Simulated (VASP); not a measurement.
Computed with modified Becke-Johnson potential (mBJ), VASP's PBE PAW potentials (set 64) (plane waves; VASP 6.6.1).

VASP input:

INCAR:
```
ALGO = Normal
EDIFF = 1E-6
ENCUT = 400
ISIF = 0
ISMEAR = 0
LASPH = .TRUE.
LCHARG = .FALSE.
LMAXMIX = 4
LMIXTAU = .TRUE.
LREAL = .FALSE.
LWAVE = .FALSE.
METAGGA = MBJ
NELM = 200
PREC = Accurate
SIGMA = 0.05
SYSTEM = InSe
```

File KPOINTS_OPT:
```
k-points along high-symmetry lines
7
Line-mode
Reciprocal
  0.000000   0.000000   0.000000 ! GAMMA
  0.500000   0.000000   0.000000 ! M

  0.500000   0.000000   0.000000 ! M
  0.333333   0.333333   0.000000 ! K

  0.333333   0.333333   0.000000 ! K
  0.000000   0.000000   0.000000 ! GAMMA

  0.000000   0.000000   0.000000 ! GAMMA
  0.000000   0.000000   0.500000 ! A

  0.000000   0.000000   0.500000 ! A
  0.500000   0.000000   0.500000 ! L

  0.500000   0.000000   0.500000 ! L
  0.333333   0.333333   0.500000 ! H

  0.333333   0.333333   0.500000 ! H
  0.000000   0.000000   0.500000 ! A

  0.500000   0.000000   0.500000 ! L
  0.500000   0.000000   0.000000 ! M

  0.333333   0.333333   0.500000 ! H
  0.333333   0.333333   0.000000 ! K
```

### KPOINTS
```
Automatic
0
G
6 6 1
```

POSCAR:
```
InSe
1
    4.0912705297     0.0000000000     0.0000000000
   -2.0456352649     3.5431443626     0.0000000000
    0.0000000000     0.0000000000    18.1196384070
In Se
4 4
Direct
  0.3333330000   0.6666670000   0.3278777150
  0.6666670000   0.3333330000   0.6721222850
  0.6666670000   0.3333330000   0.8278777150
  0.3333330000   0.6666670000   0.1721222850
  0.3333330000   0.6666670000   0.6018763405
  0.6666670000   0.3333330000   0.3981236595
  0.6666670000   0.3333330000   0.1018763405
  0.3333330000   0.6666670000   0.8981236595
```

POTCAR, in this order: In_d Se (PBE.64 set). Program: vasp_std. Read from the step before: WAVECAR.

Output of the run:

OSZICAR:
```
       N       E                     dE             d eps       ncg     rms          rms(c)
DAV:   1     0.161901577083E+04    0.16190E+04   -0.67285E+00   807   0.203E+01    0.500E+00
DAV:   2     0.161849650270E+04   -0.51927E+00   -0.63736E+00   654   0.185E+01    0.130E+01
DAV:   3     0.161753179076E+04   -0.96471E+00   -0.11143E+00   674   0.382E+00    0.165E+01
DAV:   4     0.161831431848E+04    0.78253E+00   -0.54210E-01   739   0.306E+00    0.141E+01
DAV:   5     0.162035299980E+04    0.20387E+01   -0.63357E+00   648   0.639E+00    0.771E+00
DAV:   6     0.162084148532E+04    0.48849E+00   -0.11927E-01   689   0.131E+00    0.659E+00
DAV:   7     0.162101199466E+04    0.17051E+00   -0.94962E-03   834   0.381E-01    0.634E+00
DAV:   8     0.162123854397E+04    0.22655E+00   -0.68254E-03   675   0.339E-01    0.576E+00
DAV:   9     0.162295010362E+04    0.17116E+01   -0.34227E-01   645   0.254E+00    0.108E+00
DAV:  10     0.162351363943E+04    0.56354E+00   -0.15489E-01   673   0.173E+00    0.790E-01
DAV:  11     0.162351516423E+04    0.15248E-02   -0.10906E-02   816   0.747E-01    0.996E-01
DAV:  12     0.162351454185E+04   -0.62238E-03   -0.25637E-04   938   0.762E-02    0.101E+00
DAV:  13     0.162349738037E+04   -0.17161E-01   -0.44445E-04   699   0.845E-02    0.103E+00
DAV:  14     0.162343498704E+04   -0.62393E-01   -0.29255E-03   692   0.194E-01    0.107E+00
DAV:  15     0.162313969455E+04   -0.29529E+00   -0.10851E-02   684   0.472E-01    0.174E+00
DAV:  16     0.162314994515E+04    0.10251E-01   -0.28841E-03   743   0.398E-01    0.147E+00
DAV:  17     0.162309197307E+04   -0.57972E-01   -0.81698E-04   767   0.128E-01    0.156E+00
DAV:  18     0.162300620580E+04   -0.85767E-01   -0.82386E-03   714   0.294E-01    0.150E+00
DAV:  19     0.162304788454E+04    0.41679E-01   -0.12068E-03   776   0.211E-01    0.120E+00
DAV:  20     0.162303117514E+04   -0.16709E-01   -0.42549E-05   765   0.366E-02    0.125E+00
DAV:  21     0.162303136208E+04    0.18695E-03   -0.14731E-05   783   0.284E-02    0.123E+00
DAV:  22     0.162306639479E+04    0.35033E-01   -0.14081E-04   678   0.459E-02    0.112E+00
DAV:  23     0.162314149755E+04    0.75103E-01   -0.63087E-04   684   0.893E-02    0.932E-01
DAV:  24     0.162330658054E+04    0.16508E+00   -0.73925E-04   673   0.139E-01    0.501E-01
DAV:  25     0.162361779407E+04    0.31121E+00   -0.35595E-03   645   0.278E-01    0.709E-01
DAV:  26     0.162380874373E+04    0.19095E+00   -0.23790E-03   680   0.255E-01    0.108E+00
DAV:  27     0.162384788951E+04    0.39146E-01   -0.24031E-03   646   0.247E-01    0.113E+00
DAV:  28     0.162379615530E+04   -0.51734E-01   -0.27802E-03   656   0.172E-01    0.110E+00
DAV:  29     0.162366683352E+04   -0.12932E+00   -0.11922E-02   653   0.293E-01    0.924E-01
DAV:  30     0.162351501590E+04   -0.15182E+00   -0.58913E-03   748   0.339E-01    0.760E-01
DAV:  31     0.162338415958E+04   -0.13086E+00   -0.23090E-03   716   0.258E-01    0.571E-01
DAV:  32     0.162324653661E+04   -0.13762E+00   -0.17935E-03   736   0.144E-01    0.365E-01
DAV:  33     0.162320129725E+04   -0.45239E-01   -0.12306E-03   717   0.224E-01    0.368E-01
DAV:  34     0.162318478477E+04   -0.16512E-01   -0.90971E-05   742   0.390E-02    0.340E-01
DAV:  35     0.162315617792E+04   -0.28607E-01   -0.35277E-05   733   0.534E-02    0.308E-01
DAV:  36     0.162314312897E+04   -0.13049E-01   -0.13368E-05   558   0.161E-02    0.309E-01
DAV:  37     0.162314376102E+04    0.63205E-03   -0.13889E-05   595   0.213E-02    0.302E-01
DAV:  38     0.162312724154E+04   -0.16519E-01   -0.16179E-05   714   0.351E-02    0.320E-01
DAV:  39     0.162312695590E+04   -0.28565E-03   -0.21591E-05   683   0.282E-02    0.312E-01
DAV:  40     0.162312727639E+04    0.32050E-03   -0.66685E-06   626   0.132E-02    0.307E-01
DAV:  41     0.162312361019E+04   -0.36662E-02   -0.22884E-06   514   0.786E-03    0.305E-01
DAV:  42     0.162313012719E+04    0.65170E-02   -0.41650E-06   512   0.150E-02    0.291E-01
DAV:  43     0.162312992743E+04   -0.19976E-03   -0.12495E-06   427   0.754E-03    0.287E-01
DAV:  44     0.162312853346E+04   -0.13940E-02   -0.17943E-06   502   0.682E-03    0.282E-01
DAV:  45     0.162312730980E+04   -0.12237E-02   -0.90673E-06   540   0.865E-03    0.264E-01
DAV:  46     0.162312783945E+04    0.52965E-03   -0.68266E-06   520   0.143E-02    0.224E-01
DAV:  47     0.162312792403E+04    0.84584E-04   -0.86856E-06   553   0.155E-02    0.189E-01
DAV:  48     0.162313603238E+04    0.81084E-02   -0.21268E-05   609   0.221E-02    0.103E-01
DAV:  49     0.162312727954E+04   -0.87528E-02   -0.15839E-05   742   0.300E-02    0.573E-02
DAV:  50     0.162312299493E+04   -0.42846E-02   -0.35163E-06   544   0.901E-03    0.413E-02
DAV:  51     0.162312595166E+04    0.29567E-02   -0.28624E-06   491   0.159E-02    0.169E-02
DAV:  52     0.162312535406E+04   -0.59760E-03   -0.18476E-06   517   0.794E-03    0.127E-02
DAV:  53     0.162312761023E+04    0.22562E-02   -0.10849E-06   395   0.107E-02    0.212E-03
DAV:  54     0.162312677402E+04   -0.83621E-03   -0.27764E-07   375   0.485E-03    0.539E-03
DAV:  55     0.162312749130E+04    0.71728E-03   -0.10622E-07   375   0.348E-03    0.255E-03
DAV:  56     0.162312722834E+04   -0.26297E-03   -0.57005E-08   375   0.224E-03    0.369E-03
DAV:  57     0.162312767622E+04    0.44789E-03   -0.50061E-08   375   0.239E-03    0.193E-03
DAV:  58     0.162312775753E+04    0.81313E-04   -0.23555E-08   375   0.118E-03    0.157E-03
DAV:  59     0.162312772928E+04   -0.28256E-04   -0.24770E-08   375   0.128E-03    0.135E-03
DAV:  60     0.162312822709E+04    0.49782E-03   -0.54453E-08   375   0.119E-03    0.118E-03
DAV:  61     0.162312823272E+04    0.56248E-05   -0.11761E-08   375   0.564E-04    0.129E-03
DAV:  62     0.162312798883E+04   -0.24389E-03   -0.12977E-08   375   0.615E-04    0.482E-04
DAV:  63     0.162312803870E+04    0.49863E-04   -0.73472E-09   375   0.613E-04    0.895E-04
DAV:  64     0.162312796810E+04   -0.70592E-04   -0.27348E-09   375   0.407E-04    0.546E-04
DAV:  65     0.162312791947E+04   -0.48632E-04   -0.16491E-09   370   0.279E-04    0.361E-04
DAV:  66     0.162312788283E+04   -0.36639E-04   -0.14521E-09   375   0.251E-04    0.149E-04
DAV:  67     0.162312793474E+04    0.51904E-04   -0.98203E-10   370   0.232E-04    0.287E-04
DAV:  68     0.162312791491E+04   -0.19825E-04   -0.55501E-10   375   0.196E-04    0.174E-04
DAV:  69     0.162312791102E+04   -0.38946E-05   -0.34367E-10   375   0.117E-04    0.140E-04
DAV:  70     0.162312790495E+04   -0.60676E-05   -0.21840E-10   375   0.113E-04    0.128E-04
DAV:  71     0.162312790269E+04   -0.22580E-05   -0.16670E-10   375   0.781E-05    0.176E-04
DAV:  72     0.162312791832E+04    0.15631E-04   -0.24080E-10   370   0.937E-05    0.219E-04
DAV:  73     0.162312789704E+04   -0.21289E-04   -0.21503E-10   375   0.867E-05    0.116E-04
DAV:  74     0.162312790386E+04    0.68263E-05   -0.83848E-11   375   0.600E-05    0.111E-04
DAV:  75     0.162312790093E+04   -0.29318E-05   -0.82416E-11   375   0.563E-05    0.535E-05
DAV:  76     0.162312790088E+04   -0.50832E-07   -0.45411E-11   375   0.469E-05
   1 F= 0.16231279E+04 E0= 0.16231279E+04  d E =-.493078E-11
       N       E                     dE             ncg
       N       E                     dE             ncg
       N       E                     dE             ncg
       N       E                     dE             ncg
       N       E                     dE             ncg
       N       E                     dE             ncg
       N       E                     dE             ncg
       N       E                     dE             ncg
       N       E                     dE             ncg
```

File OUTCAR:
```
------------------------ aborting loop because EDIFF is reached ----------------------------------------
  volume of cell :      262.66
      direct lattice vectors                 reciprocal lattice vectors
     4.091270530  0.000000000  0.000000000     0.244422849  0.141117592  0.000000000
    -2.045635265  3.543144363  0.000000000     0.000000000  0.282235184  0.000000000
     0.000000000  0.000000000 18.119638407     0.000000000  0.000000000  0.055188739
 POSITION                                       TOTAL-FORCE (eV/Angst)
 -----------------------------------------------------------------------------------
     -0.00000      2.36210      5.94103        -0.000000      0.000000     -1.356889
      2.04564      1.18105     12.17861         0.000000     -0.000000      1.356889
      2.04564      1.18105     15.00084         0.000000     -0.000000     -1.356889
     -0.00000      2.36210      3.11879        -0.000000      0.000000      1.356889
     -0.00000      2.36210     10.90578        -0.000000      0.000000     -0.032828
      2.04564      1.18105      7.21386         0.000000     -0.000000      0.032828
      2.04564      1.18105      1.84596         0.000000     -0.000000     -0.032828
     -0.00000      2.36210     16.27368        -0.000000      0.000000      0.032828
 -----------------------------------------------------------------------------------
    total drift:                               -0.000565      0.000628      0.000010
  FREE ENERGIE OF THE ION-ELECTRON SYSTEM (eV)
  ---------------------------------------------------
  free  energy   TOTEN  =      1623.1279008792 eV

  energy  without entropy=     1623.1279008792  energy(sigma->0) =     1623.12790088

     CMBJ =    1.0000

     CMBJA=   -0.0120

     CMBJB=    1.0230

     CMBJE=    0.5000

    CMBJ =    1.2538
```
(Selected blocks of OUTCAR.)

File OUTCAR:
```
 val. band max:        2.9868857854   @ k =   0.0000   0.0000   0.0000

 cond. band min:       4.4484781491   @ k =   0.0000   0.0000   0.0000


 Fermi energy:         3.2041638740

 k-point     1 :       0.0000    0.0000    0.0000
  band No.  band energies     occupation
      1     -11.9558      2.00000
      2     -11.9557      2.00000
      3     -11.8277      2.00000
      4     -11.8276      2.00000
      5     -11.8276      2.00000
      6     -11.8275      2.00000
      7     -11.7529      2.00000
      8     -11.7528      2.00000
      9     -11.7528      2.00000
     10     -11.7527      2.00000
     11     -11.7079      2.00000
     12     -11.7079      2.00000
     13     -11.7078      2.00000
     14     -11.7078      2.00000
     15     -11.5560      2.00000
     16     -11.5560      2.00000
     17     -11.5560      2.00000
     18     -11.5560      2.00000
     19     -11.4870      2.00000
     20     -11.4869      2.00000
     21      -9.8191      2.00000
     22      -9.7506      2.00000
     23      -9.7237      2.00000
     24      -9.6514      2.00000
     25      -2.3964      2.00000
     26      -2.2640      2.00000
     27      -0.3410      2.00000
     28       0.0677      2.00000
     29       1.8339      2.00000
     30       1.8340      2.00000
     31       1.8832      2.00000
     32       1.8832      2.00000
     33       1.8984      2.00000
     34       1.8984      2.00000
     35       1.9492      2.00000
     36       1.9492      2.00000
     37       2.2795      2.00000
     38       2.9869      2.00000
     39       4.4485      0.00000
     40       5.0252      0.00000
     41       5.9528      0.00000
     42       5.9570      0.00000
     43       7.8191      0.00000
     44       7.8198      0.00000
     45       7.8590      0.00000

 k-point     2 :       0.1667    0.0000    0.0000
  band No.  band energies     occupation
      1     -11.9565      2.00000
      2     -11.9565      2.00000
      3     -11.8727      2.00000
...
```

mBJ is a potential without an energy functional, so only the levels count. Without a dispersion term in the relaxation, distances and binding between the weakly bound layers, chains or molecules are unreliable, and so is what depends on them. Unless said otherwise, spin-orbit coupling is left out, though it shifts the bands of the heavy elements here.

The structure comes from a computed database's InSe entry (P6_3/mmc). It was relaxed first, which changed the volume by +7 %. The cell's shape comes from a PBE relaxation.
